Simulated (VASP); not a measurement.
Computed with r2SCAN meta-GGA, VASP's PBE PAW potentials (set 64) (plane waves; VASP).

VASP input:

File POSCAR:
```
Li2S
1
   -0.0000000000     2.8272200708     2.8272200708
    2.8272200708     0.0000000000     2.8272200708
    2.8272200708     2.8272200708    -0.0000000000
Li S
2 1
Direct
  0.2500000000   0.2500000000   0.2500000000
  0.7500000000   0.7500000000   0.7500000000
  0.0000000000   0.0000000000   0.0000000000
```

KPOINTS:
```
Automatic
0
gamma
 6 6 6
0 0 0
```

### INCAR
```
SYSTEM = Li2S
PREC = Accurate
ENCUT = 520
EDIFF = 1E-6
NELM = 100
ALGO = Normal
LREAL = .FALSE.
LASPH = .TRUE.
ISMEAR = 0
SIGMA = 0.05
METAGGA = R2SCAN
LMIXTAU = .TRUE.
LWAVE = .FALSE.
LCHARG = .FALSE.
IBRION = 2
ISIF = 3
NSW = 60
EDIFFG = -0.02
```

POTCAR, in this order: Li_sv S (PBE.64 set). Program: vasp_std.

What VASP printed:

OUTCAR:
```
 ion  position               nearest neighbor table
   1  0.250  0.250  0.250-   3 2.45   3 2.45   3 2.45   3 2.45
   2  0.750  0.750  0.750-   3 2.45   3 2.45   3 2.45   3 2.45
   3  0.000  0.000  0.000-   1 2.45   2 2.45   2 2.45   2 2.45   2 2.45   1 2.45   1 2.45   1 2.45
  LATTYP: Found a face centered cubic cell.
 ALAT       =     5.6544401416
 Subroutine PRICEL returns:
 Original cell was already a primitive cell.
 Subroutine GETGRP returns: Found 48 space group operations
The static configuration has the point symmetry O_h .
The dynamic configuration has the point symmetry O_h .
 Subroutine INISYM returns: Found 48 space group operations
 Subroutine IBZKPT returns following result:
 Found     16 irreducible k-points:

 Following reciprocal coordinates:
            Coordinates               Weight
  0.000000  0.000000  0.000000      1.000000
  0.166667  0.000000  0.000000      8.000000
  0.333333  0.000000  0.000000      8.000000
  0.500000  0.000000  0.000000      4.000000
  0.166667  0.166667  0.000000      6.000000
  0.333333  0.166667  0.000000     24.000000
  0.500000  0.166667  0.000000     24.000000
 -0.333333  0.166667  0.000000     24.000000
...
```

File OSZICAR:
```
       N       E                     dE             d eps       ncg     rms          rms(c)
DAV:   1     0.351612039796E+02    0.35161E+02   -0.58103E+03   320   0.120E+03
DAV:   2    -0.133082010174E+02   -0.48469E+02   -0.47002E+02   406   0.209E+02
DAV:   3    -0.191007724048E+02   -0.57926E+01   -0.57732E+01   532   0.609E+01
DAV:   4    -0.194201449971E+02   -0.31937E+00   -0.31912E+00   506   0.146E+01
DAV:   5    -0.194254721387E+02   -0.53271E-02   -0.53264E-02   496   0.186E+00    0.410E+00
DAV:   6    -0.172878870527E+02    0.21376E+01   -0.82654E-01   470   0.737E+00    0.425E+00
DAV:   7    -0.171667604181E+02    0.12113E+00   -0.28283E-01   342   0.600E+00    0.154E+00
DAV:   8    -0.181305126294E+02   -0.96375E+00   -0.46055E-01   362   0.561E+00    0.115E+00
DAV:   9    -0.173197956787E+02    0.81072E+00   -0.18915E-01   332   0.509E+00    0.660E-01
DAV:  10    -0.170752781801E+02    0.24452E+00   -0.15950E-01   380   0.533E+00    0.187E-01
DAV:  11    -0.170774696842E+02   -0.21915E-02   -0.29242E-03   464   0.690E-01    0.198E-01
DAV:  12    -0.173653676704E+02   -0.28790E+00   -0.10439E-01   324   0.481E+00    0.250E-01
DAV:  13    -0.173597055255E+02    0.56621E-02   -0.10464E-02   324   0.132E+00    0.187E-01
DAV:  14    -0.173622983987E+02   -0.25929E-02   -0.30401E-03   328   0.782E-01    0.148E-01
DAV:  15    -0.173682419900E+02   -0.59436E-02   -0.88362E-04   330   0.439E-01    0.171E-01
DAV:  16    -0.173778033258E+02   -0.95613E-02   -0.33989E-03   324   0.663E-01    0.204E-01
DAV:  17    -0.173781204329E+02   -0.31711E-03   -0.35785E-05   472   0.772E-02    0.209E-01
DAV:  18    -0.173782089527E+02   -0.88520E-04   -0.82071E-06   356   0.421E-02    0.209E-01
DAV:  19    -0.173782028461E+02    0.61066E-05   -0.31473E-07   374   0.604E-03    0.210E-01
DAV:  20    -0.173782089946E+02   -0.61485E-05   -0.96182E-08   184   0.340E-03    0.209E-01
DAV:  21    -0.173782676510E+02   -0.58656E-04   -0.18439E-05   330   0.424E-02    0.181E-01
DAV:  22    -0.173782853075E+02   -0.17657E-04   -0.11320E-05   340   0.358E-02    0.164E-01
DAV:  23    -0.173784713853E+02   -0.18608E-03   -0.77690E-05   328   0.119E-01    0.107E-01
DAV:  24    -0.173786663220E+02   -0.19494E-03   -0.20438E-04   340   0.154E-01    0.350E-02
DAV:  25    -0.173786957420E+02   -0.29420E-04   -0.57118E-05   458   0.770E-02    0.137E-02
DAV:  26    -0.173787039122E+02   -0.81702E-05   -0.50122E-06   362   0.269E-02    0.874E-03
DAV:  27    -0.173787067323E+02   -0.28201E-05   -0.12842E-06   208   0.981E-03    0.155E-02
DAV:  28    -0.173787108781E+02   -0.41458E-05   -0.13079E-06   282   0.125E-02    0.124E-02
DAV:  29    -0.173787090895E+02    0.17887E-05   -0.77675E-07   174   0.767E-03    0.781E-03
DAV:  30    -0.173787114796E+02   -0.23901E-05   -0.56037E-07   250   0.933E-03    0.435E-03
DAV:  31    -0.173787103240E+02    0.11556E-05   -0.30387E-07   172   0.486E-03    0.275E-03
DAV:  32    -0.173787104657E+02   -0.14166E-06   -0.15113E-07   172   0.349E-03
   1 F= -.17378710E+02 E0= -.17378710E+02  d E =-.173787E+02
       N       E                     dE             d eps       ncg     rms          rms(c)
DAV:   1    -0.173828936060E+02   -0.41833E-02   -0.57642E-02   322   0.182E+00    0.416E-01
DAV:   2    -0.173804162390E+02    0.24774E-02   -0.90083E-03   438   0.767E-01    0.215E-01
DAV:   3    -0.173796400665E+02    0.77617E-03   -0.21757E-03   348   0.422E-01    0.103E-01
DAV:   4    -0.173793158606E+02    0.32421E-03   -0.13803E-03   320   0.566E-01    0.735E-02
DAV:   5    -0.173651004401E+02    0.14215E-01   -0.81664E-03   320   0.139E+00    0.342E-02
DAV:   6    -0.173798703283E+02   -0.14770E-01   -0.38149E-03   320   0.906E-01    0.193E-02
DAV:   7    -0.173802022726E+02   -0.33194E-03   -0.24012E-04   342   0.234E-01    0.764E-03
DAV:   8    -0.173802037713E+02   -0.14987E-05   -0.69522E-06   470   0.277E-02    0.715E-03
DAV:   9    -0.173802014383E+02    0.23331E-05   -0.27378E-07   230   0.702E-03    0.524E-03
DAV:  10    -0.173802072153E+02   -0.57770E-05   -0.95348E-07   210   0.966E-03    0.619E-03
DAV:  11    -0.173802068520E+02    0.36325E-06   -0.42492E-07   172   0.559E-03
   2 F= -.17380207E+02 E0= -.17380207E+02  d E =-.149639E-02
       N       E                     dE             d eps       ncg     rms          rms(c)
DAV:   1    -0.173812842157E+02   -0.10770E-02   -0.16689E-02   322   0.978E-01    0.221E-01
DAV:   2    -0.173805973271E+02    0.68689E-03   -0.26745E-03   438   0.416E-01    0.114E-01
DAV:   3    -0.173803248331E+02    0.27249E-03   -0.59364E-04   374   0.226E-01    0.554E-02
DAV:   4    -0.173802532045E+02    0.71629E-04   -0.38720E-04   320   0.304E-01    0.396E-02
DAV:   5    -0.173765014952E+02    0.37517E-02   -0.22297E-03   320   0.727E-01    0.180E-02
DAV:   6    -0.173804188795E+02   -0.39174E-02   -0.10335E-03   320   0.471E-01    0.100E-02
DAV:   7    -0.173804970557E+02   -0.78176E-04   -0.53792E-05   358   0.110E-01    0.426E-03
DAV:   8    -0.173804972291E+02   -0.17339E-06   -0.14359E-06   436   0.122E-02
   3 F= -.17380497E+02 E0= -.17380497E+02  d E =-.178676E-02
```

OUTCAR:
```
------------------------ aborting loop because EDIFF is reached ----------------------------------------
  FORCE on cell =-STRESS in cart. coord.  units (eV):
  Direction    XX          YY          ZZ          XY          YZ          ZX
  --------------------------------------------------------------------------------------
  Total        0.0213665      0.0213665      0.0213665      0.0000000      0.0000000      0.0000000
  in kB        0.7459885      0.7459885      0.7459885      0.0000000      0.0000000      0.0000000
  external PRESSURE =       0.7459885 kB  Pullay stress =       0.0000000 kB
  volume of cell :       45.89
      direct lattice vectors                 reciprocal lattice vectors
     0.000000000  2.841583239  2.841583239    -0.175958245  0.175958245  0.175958245
     2.841583239  0.000000000  2.841583239     0.175958245 -0.175958245  0.175958245
     2.841583239  2.841583239 -0.000000000     0.175958245  0.175958245 -0.175958245
 POSITION                                       TOTAL-FORCE (eV/Angst)
 -----------------------------------------------------------------------------------
      1.42079      1.42079      1.42079        -0.000000     -0.000000      0.000000
      4.26237      4.26237      4.26237         0.000000      0.000000     -0.000000
      0.00000      0.00000      0.00000        -0.000000      0.000000     -0.000000
 -----------------------------------------------------------------------------------
    total drift:                                0.000000     -0.000000      0.000000
  FREE ENERGIE OF THE ION-ELECTRON SYSTEM (eV)
  ---------------------------------------------------
  free  energy   TOTEN  =       -17.3804972291 eV

  energy  without entropy=      -17.3804972291  energy(sigma->0) =      -17.38049723

 reached required accuracy - stopping structural energy minimisation
```
(Selected blocks of OUTCAR.)

File CONTCAR:
```
Li2S
   1.00000000000000
     0.0000000000000000    2.8415832393759484    2.8415832393759484
     2.8415832393759484    0.0000000000000000    2.8415832393759484
     2.8415832393759484    2.8415832393759484   -0.0000000000000000
  Li              S
     2     1
Direct
     0.2500000000000000    0.2500000000000000    0.2500000000000000
     0.7500000000000000    0.7500000000000000    0.7500000000000000
     0.0000000000000000    0.0000000000000000    0.0000000000000000
```

The compound is Li2S in the antifluorite structure. This run relaxes it. Symmetry was kept, so distortions that lower it aren't found. The start is the result of an earlier pass.
